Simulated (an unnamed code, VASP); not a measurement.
# NiO2 (1T-NiO2 bilayer, AA): VASP beside the unnamed code

Wanted: the spread between two codes on one cell, functional and k mesh. The structure shown is the end of the unnamed-code relaxation below.

Method: plane waves, with VASP 6.6.1 beside it; PBE with D3(BJ), in the unnamed code.

## 1. Set-up

The cell holds 6 atoms: 4 O and 2 Ni. Its edges and angles: a = 2.812 Å, b = 2.812 Å, c = 44.780 Å, α = 90.0°, β = 90.0°, γ = 120.0°. Vacuum lies along c.

## 2. The unnamed code: relaxation, PBE with D3(BJ)

The unnamed code runs on its default PAW (the set named soft_2) files.

This run makes the geometry at which the two programs are then compared.

File input.yaml:

```yaml
crystal:
  lattice:
    - [2.589848, 0.0, 0.0]
    - [-1.294924, 2.2428741599, 0.0]
    - [0.0, 0.0, 44.7796383986]
  atoms:
    - { symbol: O, position: [0.6666666667, 0.3333333333, 0.4231834083] }
    - { symbol: Ni, position: [0.0, 0.0, 0.4454013099] }
    - { symbol: O, position: [0.3333333333, 0.6666666667, 0.4676192115] }
    - { symbol: O, position: [0.6666666667, 0.3333333333, 0.5323807885] }
    - { symbol: Ni, position: [0.0, 0.0, 0.5545986901] }
    - { symbol: O, position: [0.3333333333, 0.6666666667, 0.5768165917] }
  periodic: [true, true, false]
kpoints:
  mp_grid: { grid: [12, 12, 1] }
hamiltonian:
  xc: pbe
  dispersion: d3bj
scf:
  occupations: { method: fermi_dirac, width: 0.05 }
  convergence: { dr2_threshold: 1.0e-09 }
relax:
  f_tol: 0.004
  max_steps: 90
  cell: {}
output:
  write_potential: true
  write_density: true
  volumetric_format: npy
```

Command:

```bash
$ dft run input.yaml --threads 4 --pin off --max-ram 12288MiB --backend cpu --events-out ev --progress --plain --runs-dir out
```

Numbers of over 12 decimals in the logs are rounded to 6 here.

The program printed:

```text
Warning: relax.cell: scf.convergence.dr2_threshold = 1e-9 eV is looser than the 2.10583807038e-10 eV advised for a relaxation that steers and ends on the stress (1e-10 eV for each atom of the cell: 6, times the square of relax.cell.stress_2d_tol = 0.05 N/m over 16.9 Å (the atoms' height at the walk's start and 5 Å past either face), 2.962e-2 GPa, over a crystal's default 0.05). What an SCF threshold leaves in a stress goes as its square root, and in the free energy as the threshold itself, and one threshold admits the most on a small cell: [figures from the program's tests cut] Set scf.convergence.dr2_threshold to 2.10583807038e-10 eV or tighter. [rest of the remark cut]
Engine: dft, x86_64-unknown-linux-gnu
Pseudopotentials: kind: paw
Pseudopotential: O, paw, valence charge 6, recommended cutoff 420 eV (normal), O.paw
Pseudopotential: Ni, paw, valence charge 18, recommended cutoff 420 eV (normal), Ni.paw
Functional definition: PBE
  parameter kappa = 0.804
  parameter beta = 0.066725
  exchange = pbe_x(kappa = kappa, mu = beta*pi^2/3)
  correlation = pbe_c(beta = beta)
Crystal: 6 atoms, lattice volume = 260.112 Å³
Basis set: ecut = 420 eV, 5207 PW (Γ), exchange–correlation on 36×36×600 points (8 copies of the dense FFT grid, shifted against one another)
Bands: 36, of which v1, the nominal top of the filled ones, is band 30 counted from 1 (29 counted from 0)
Symmetry: 12 space group operations
Space group: P-3m1 (ITA 164), of the structure as read, at distance tolerance 6.4e-5 Å
k-points: 19 of 144
Non-local potential: O, projectors of the file, l = 0: 2, l = 1: 2, l = 2: 1
Non-local potential: Ni, projectors of the file, l = 0: 3, l = 1: 2, l = 2: 3, l = 3: 1
PAW form: soft (Blöchl's): semilocal exchange-correlation on the pseudo side does not see the compensation charge
PAW one-centre angular grid: O, 110 points (default); XC on 64 Gauss nodes
PAW one-centre angular grid: Ni, 590 points (default); XC on 64 Gauss nodes
Initial density: superposition of atomic densities (neutral atoms: chi_scale 0, normalization atom), corrected by the library's trained network
Initial wavefunctions: pseudopotential atomic-orbital guess
Functional: x = pbe(κ = 0.804, μ = 0.219515), c = pbe(β = 0.066725)
SCF iter   1: F=—  HF=-13943.043499 eV  |F-HF|=—  |Δ(HF+E_count)|=         —  Δρ=6.82e-3  dr2=8.29e-2  ethr=1.77e-3  ⟨swp⟩=15.1  Hψ=4981  notcnv=0
preconditioner: auto → Resta (q_TF=auto, 2.137 Å⁻¹)  ε∞=2.8  [insulator: Δε(μ)=1.622 eV  Ē_g=11.361 eV  σ=0.050 eV  W_gap=1.00  n_scr=30 (ndim 8)  ℏωp=15.3 eV  f_vac=0.785  D(μ)=0.00/eV (n_scr^D=0)  ε∞_Penn≈2.8  vacuum switching on, ρ_ref=9.4e-3 e/Å³]
SCF iter   2: F=—  HF=-13943.071358 eV  |F-HF|=—  |Δ(HF+E_count)|=   2.79e-2  Δρ=1.17e-2  dr2=3.32e-1  ethr=1.38e-4  ⟨swp⟩=4.3  Hψ=1980  notcnv=0  defer=10
SCF iter   3: F=—  HF=-13943.037588 eV  |F-HF|=—  |Δ(HF+E_count)|=   3.38e-2  Δρ=2.43e-3  dr2=2.00e-2  ethr=1.38e-4  ⟨swp⟩=3.5  Hψ=1520  notcnv=0  defer=10
SCF iter   4: F=—  HF=-13943.039687 eV  |F-HF|=—  |Δ(HF+E_count)|=   2.10e-3  Δρ=3.00e-3  dr2=3.35e-2  ethr=3.33e-5  ⟨swp⟩=3.1  Hψ=1263  notcnv=0  defer=10
SCF iter   5: F=—  HF=-13943.036841 eV  |F-HF|=—  |Δ(HF+E_count)|=   2.85e-3  Δρ=4.35e-4  dr2=2.75e-4  ethr=3.33e-5  ⟨swp⟩=2.6  Hψ=925  notcnv=0  defer=10
SCF iter   6: F=—  HF=-13943.037073 eV  |F-HF|=—  |Δ(HF+E_count)|=   2.32e-4  Δρ=4.59e-4  dr2=4.43e-4  ethr=4.58e-7  ⟨swp⟩=4.2  Hψ=1878  notcnv=0  defer=10
SCF iter   7: F=—  HF=-13943.037041 eV  |F-HF|=—  |Δ(HF+E_count)|=   3.25e-5  Δρ=5.26e-5  dr2=1.03e-5  ethr=4.58e-7  ⟨swp⟩=3.1  Hψ=1172  notcnv=0  defer=10
SCF iter   8: F=—  HF=-13943.037069 eV  |F-HF|=—  |Δ(HF+E_count)|=   2.84e-5  Δρ=3.29e-5  dr2=3.47e-6  ethr=1.71e-8  ⟨swp⟩=3.7  Hψ=1604  notcnv=0  defer=10
SCF iter   9: F=—  HF=-13943.036923 eV  |F-HF|=—  |Δ(HF+E_count)|=   1.46e-4  Δρ=8.87e-6  dr2=2.52e-7  ethr=5.79e-9  ⟨swp⟩=1.6  Hψ=861  notcnv=0  defer=10
SCF iter  10: F=—  HF=-13943.036923 eV  |F-HF|=—  |Δ(HF+E_count)|=   1.91e-7  Δρ=1.45e-6  dr2=2.72e-9  ethr=4.20e-10  ⟨swp⟩=3.3  Hψ=1540  notcnv=0  defer=10
SCF iter  11: F=—  HF=-13943.036923 eV  |F-HF|=—  |Δ(HF+E_count)|=   1.78e-9  Δρ=9.55e-7  dr2=1.34e-9  ethr=1.67e-12  ⟨swp⟩=13.9  Hψ=6444  notcnv=0
SCF iter  12: F=-13943.036923 eV  HF=-13943.036923 eV  |F-HF|=1.93e-10  |Δ(HF+E_count)|=  6.29e-10  Δρ=2.90e-7  dr2=1.92e-10  ethr=1.67e-12  ⟨swp⟩=11.2  Hψ=5108  notcnv=0
[...]
SCF iter   6: F=—  HF=-13944.272352 eV  |F-HF|=—  |Δ(HF+E_count)|=  6.57e-10  Δρ=9.84e-7  dr2=5.29e-9  ethr=2.04e-11  ⟨swp⟩=2.7  Hψ=1055  notcnv=0
SCF iter   7: F=-13944.272352 eV  HF=-13944.272352 eV  |F-HF|=6.75e-10  |Δ(HF+E_count)|=  2.49e-10  Δρ=5.28e-7  dr2=7.25e-10  ethr=1.67e-12  ⟨swp⟩=9.8  Hψ=5418  notcnv=0
SCF 13 converged in 7 iterations: F = -13944.272352 eV  dr2 = 7.25e-10
relax step  13: F+E_penalty+E_count = -13944.27235213 eV  Δ(F+E_penalty+E_count) = +1.120e-4 eV  max|allowed force component| = 4.944e-5 eV/Å  Δτ_max = 0.0002 Å  P = +0.001 N/m  Ω = 306.702 Å³  energy of the carried Pulay correction = -1.167e-4 eV  fix = [c, alpha, beta]  reactions: c +0.000 N/m  (7 SCF iters, accepted)
iter 1 solved again at ethr=1.00e-7 eV; its pass at ethr=3.10e-3 eV (dr2=6.01e-5 eV) is discarded
SCF iter   1: F=—  HF=-13944.272530 eV  |F-HF|=—  |Δ(HF+E_count)|=         —  Δρ=1.81e-6  dr2=2.65e-9  ethr=1.00e-7  ⟨swp⟩=6.4  Hψ=7729  notcnv=0
eigensolver tolerance schedule: the retry pair's looser diagonalisation over-reported the residual by 22670.76 of it (diagonalisation noise at 2.74 of the residual, at the tolerance the schedule requests for it); recorded, not acted on — ethr = c·dr2/N_el stays at c = 1.0e-1
preconditioner: auto → Resta (q_TF=auto, 2.079 Å⁻¹)  ε∞=2.8  [insulator: Δε(μ)=1.069 eV  Ē_g=10.349 eV  σ=0.050 eV  W_gap=1.00  n_scr=28 (ndim 8)  ℏωp=14.1 eV  f_vac=0.797  D(μ)=0.00/eV (n_scr^D=0)  ε∞_Penn≈2.8  vacuum switching on, ρ_ref=7.8e-3 e/Å³]
SCF iter   2: F=—  HF=-13944.272446 eV  |F-HF|=—  |Δ(HF+E_count)|=   8.48e-5  Δρ=1.51e-6  dr2=6.00e-9  ethr=4.42e-12  ⟨swp⟩=6.6  Hψ=3123  notcnv=0
SCF iter   3: F=—  HF=-13944.272446 eV  |F-HF|=—  |Δ(HF+E_count)|=  9.46e-11  Δρ=1.21e-6  dr2=4.38e-9  ethr=4.42e-12  ⟨swp⟩=2.6  Hψ=1159  notcnv=0
SCF iter   4: F=-13944.272446 eV  HF=-13944.272446 eV  |F-HF|=7.37e-10  |Δ(HF+E_count)|=  1.46e-10  Δρ=4.71e-7  dr2=3.41e-10  ethr=1.67e-12  ⟨swp⟩=17.1  Hψ=6041  notcnv=0
SCF 14 converged in 4 iterations: F = -13944.272446 eV  dr2 = 3.41e-10
relax step  14: F+E_penalty+E_count = -13944.27244554 eV  Δ(F+E_penalty+E_count) = -9.340e-5 eV  max|allowed force component| = 3.984e-5 eV/Å  Δτ_max = 0.0000 Å  P = +0.002 N/m  Ω = 306.702 Å³  fix = [c, alpha, beta]  reactions: c +0.000 N/m  stress off target by 2.07e-3 N/m on what of the cell is left free  SCF on the basis re-selected at this cell (its energy is not comparable with the rows above)  (4 SCF iters)
basis re-selected at this cell: Δ(F+E_penalty+E_count) = -9.340e-5 eV, ΔP = +0.001 N/m vs the last step (what re-selecting the basis moved, of the pressure what is left beyond the Pulay correction that the steps carried, after the strain that the cell walked since its last selection, with what the two solves' SCF thresholds leave and, on support functions, any second-order correction that the steps lacked; it is no m [...]
WARN: The output density's exchange-correlation potential varies sharply where the density is thin. Do not read a vacuum level from v_tot or v_xc, or from such a field of the output density. On a cell that repeats whose density bears no net charge and no dipole along the vacuum's axis use v_es (v_loc + v_h of the components); under efield.dipole_correction with no amplitude use v_es + v_field, which holds any externa [...]
SCF converged after 4 iterations
Free energy (F): -13944.272446 eV
Harris-Foulkes:  -13944.272446 eV  (|F-HF|=7.37e-10)
Internal energy: -13944.272440 eV  (E = F + TS)
E sigma→0 (E₀):  -13944.272443 eV
Entropy (-TS):   -0.000005 eV (-0.001 meV/atom)
Fermi energy:    -7.419576 eV
--- Per-component energies (eV) ---
  E_band       = -1918.857139
  E_kinetic    = 1246.616564
  E_local      = -415514.098195  (includes V_loc(G=0)·N_el)
  E_nonlocal   = 1444.158183
  E_hartree    = 206323.502722
  E_xc         = -461.873683
  E_vxc        = -591.517922  (∫ρ·V_xc dr)
  E_paw        = -3868.303641  (= ΣΔE_a)
  E_vpaw       = -1151.031806  (= ΣTr[D̂ρ^β])
  E_aug_tail   = 0.009596  (compensation charges beyond the density's cutoff)
  E_ewald      = 196886.494130
  E_disp       = -0.778116  (pairwise vdW)
  E_smearing   = -0.000005  (= −TS)
  E_closure    = 0.000000  (closes the sum)
  Σ components = -13944.272446   (vs F -13944.272446, Δ=0.00e0)
--- Forces (eV/Å), atoms counted from 1 ---
  atom   1  O      0.00000000     0.00000000    -0.00001035
  atom   2  Ni     0.00000000    -0.00000000    -0.00000562
  atom   3  O      0.00000000    -0.00000000     0.00003984
  atom   4  O      0.00000000     0.00000000    -0.00003984
  atom   5  Ni     0.00000000     0.00000000     0.00000562
  atom   6  O      0.00000000    -0.00000000     0.00001035
  max |Σ_I F_I| component: 9.11e-18 eV/Å
--- 2D stress c σ (N/m, compression-positive) ---
        0.002067      -0.000000      -0.000000
        0.000000       0.002067      -0.000000
       -0.000000      -0.000000       0.000000
  P = ½ c Tr σ = 0.0021 N/m
--- Band table (eV; the first three rows and the last of 19) ---
  k-point 0: bands = [... 26 lower, -9.0060, -8.9500, -8.2584, -8.0623, -5.7175, -5.7175, -5.6879, -5.6879, ... 2 higher]
  k-point 1: bands = [... 26 lower, -8.8734, -8.8264, -8.1985, -7.9824, -5.9377, -5.9206, -5.7711, -5.7381, ... 2 higher]
  k-point 2: bands = [... 26 lower, -8.7136, -8.6057, -8.2044, -7.9854, -6.4682, -6.4054, -5.8805, -5.8405, ... 2 higher]
  k-point 18: bands = [... 26 lower, -8.7618, -8.7618, -8.6966, -8.6966, -6.5360, -6.5360, -6.3565, -6.3565, ... 2 higher]
  the weakly bound empty levels are not read free of the cell's end (no_gap_told)
--- Relaxed structure (11 steps of the walk, 11 accepted, 3 SCFs on fresh bases) ---
  F+E_penalty+E_count = -13944.27244554 eV   max|allowed force component| = 3.984e-5 eV/Å   (the final SCF, on the basis selected at the relaxed cell)
  cell:  # Å, volume = 306.7020 Å³
    - [2.812242, 0.0, 0]
    - [-1.406121, 2.435473, 0]
    - [0, 0, 44.7796383986]
  atoms:
    - { symbol: O, position: [0.666667, 0.333333, 0.429056] }
    - { symbol: Ni, position: [6.10924630426922e-18, 0, 0.450175] }
    - { symbol: O, position: [0.333333, 0.666667, 0.471214] }
    - { symbol: O, position: [0.666667, 0.333333, 0.528786] }
    - { symbol: Ni, position: [-6.109246304269219e-18, 0, 0.549825] }
    - { symbol: O, position: [0.333333, 0.666667, 0.570944] }
```

Elapsed: 29 s, on 4 threads of Intel Xeon Gold 6455B (Sapphire Rapids), shared host; peak memory 0.83 GiB.

The column dr2 measures how far the density is from self-consistency, as an energy; F and HF (Harris–Foulkes) agree once it is small.

## 3. VASP: single point, PBE with D3(BJ)

The same cell, functional, mesh and smearing now go to VASP, with its own data sets.

Lines of VASP's logs that name or quote its potential files are left out.

File INCAR:

```
SYSTEM = NiO2
PREC = Accurate
ENCUT = 520
EDIFF = 1E-06
NELM = 120
ISMEAR = -1
SIGMA = 0.05
LREAL = .FALSE.
ALGO = Normal
GGA = PE
IVDW = 12
NBANDS = 28
LASPH = .TRUE.
LORBIT = 11
LWAVE = .FALSE.
LCHARG = .FALSE.
ISIF = 2
LDIPOL = .TRUE.
IDIPOL = 3
DIPOL = 0.5 0.5 0.5
LVHAR = .TRUE.
GGA_COMPAT = .FALSE.
EFERMI = MIDGAP
NELMDL = -8
KPAR = 2
```

File POSCAR:

```
NiO2
1.0
    2.8122418883      0.0000000000      0.0000000000
   -1.4061209441      2.4354729168      0.0000000000
    0.0000000000      0.0000000000     44.7796383986
O Ni
4 2
Direct
    0.6666666667      0.3333333333      0.4290555925
    0.3333333333      0.6666666667      0.4712139799
    0.6666666667      0.3333333333      0.5287860201
    0.3333333333      0.6666666667      0.5709444075
    0.0000000000      0.0000000000      0.4501750894
    0.0000000000      0.0000000000      0.5498249106
```

File KPOINTS:

```
Automatic mesh
0
Gamma
12 12 1
0 0 0
```

The projector-augmented-wave data sets are O and Ni (PBE family, release 64).

Command:

```bash
$ mpirun -np 2 vasp_std
```

The program printed:

```text
[banner, memory and clock lines left out]
running    2 mpi-ranks, on    1 nodes
 distrk:  each k-point on    1 cores,    2 groups
 distr:  one band on    1 cores,    1 groups

 POSCAR found type information on POSCAR O Ni
 POSCAR found :  2 types and       6 ions
 LDA part: xc-table for (Slater+PW92), standard interpolation
 POSCAR, INCAR and KPOINTS ok, starting setup
 FFT: planning ... GRIDC
 FFT: planning ... GRID_SOFT
 FFT: planning ... GRID
 WAVECAR not read
 entering main loop
       N       E                     dE             d eps       ncg     rms          rms(c)
DAV:   1     0.441435013242E+03    0.44144E+03   -0.17728E+04  1072   0.128E+03
DAV:   2     0.452223740508E+02   -0.39621E+03   -0.37195E+03  1424   0.319E+02
DAV:   3    -0.466753163078E+02   -0.91898E+02   -0.89262E+02  1340   0.170E+02
DAV:   4    -0.506725746684E+02   -0.39973E+01   -0.39454E+01  1216   0.430E+01
DAV:   5    -0.508051042878E+02   -0.13253E+00   -0.13196E+00  1284   0.750E+00
DAV:   6    -0.508092144710E+02   -0.41102E-02   -0.41098E-02  1304   0.113E+00
DAV:   7    -0.508093364659E+02   -0.12199E-03   -0.12199E-03  1464   0.210E-01
DAV:   8    -0.508093390029E+02   -0.25370E-05   -0.25370E-05  1212   0.245E-02    0.388E+01
DAV:   9    -0.634488037845E+02   -0.12639E+02   -0.14807E+02  1536   0.220E+02    0.681E+01
DAV:  10    -0.419960976316E+02    0.21453E+02   -0.24757E+01  1440   0.904E+01    0.314E+01
DAV:  11    -0.357878514867E+02    0.62082E+01   -0.34192E+01  1600   0.127E+02    0.126E+01
DAV:  12    -0.349790795179E+02    0.80877E+00   -0.64859E+00  1604   0.378E+01    0.431E+00
DAV:  13    -0.349500696181E+02    0.29010E-01   -0.11070E+00  1616   0.126E+01    0.241E+00
DAV:  14    -0.349484040485E+02    0.16656E-02   -0.49218E-01  1300   0.165E+01    0.238E+00
DAV:  15    -0.349165853458E+02    0.31819E-01   -0.88237E-02  1492   0.927E+00    0.726E-01
DAV:  16    -0.349144499598E+02    0.21354E-02   -0.36611E-02  1600   0.407E+00    0.495E-01
DAV:  17    -0.349132149030E+02    0.12351E-02   -0.71274E-03  1560   0.145E+00    0.983E-02
DAV:  18    -0.349131179584E+02    0.96945E-04   -0.12517E-03  1192   0.323E-01    0.916E-02
DAV:  19    -0.349131034934E+02    0.14465E-04   -0.12395E-04  1580   0.127E-01    0.664E-02
DAV:  20    -0.349130967295E+02    0.67639E-05   -0.34767E-05  1552   0.801E-02    0.353E-02
DAV:  21    -0.349130973430E+02   -0.61346E-06   -0.49061E-06  1024   0.346E-02
   1 F= -.35691226E+02 E0= -.35691222E+02  d E =-.652408E-05
```

(Part 1 of 2 ends here.)

[Lines on the potential files, build, host, timing and source positions are cut from VASP's logs without a mark.]

[Logs are printed without paths, hosts, clocks, repeated set-up lines and the standing remarks that a program may print on its own settings, such as how far it seeks lower states.]

[Hosts, paths, dates, database ids (printed as entryN), source tags and the programs' standing remarks are cut or masked in the printed files.]

[VASP runs that did not converge can be left out without a line of their own.]
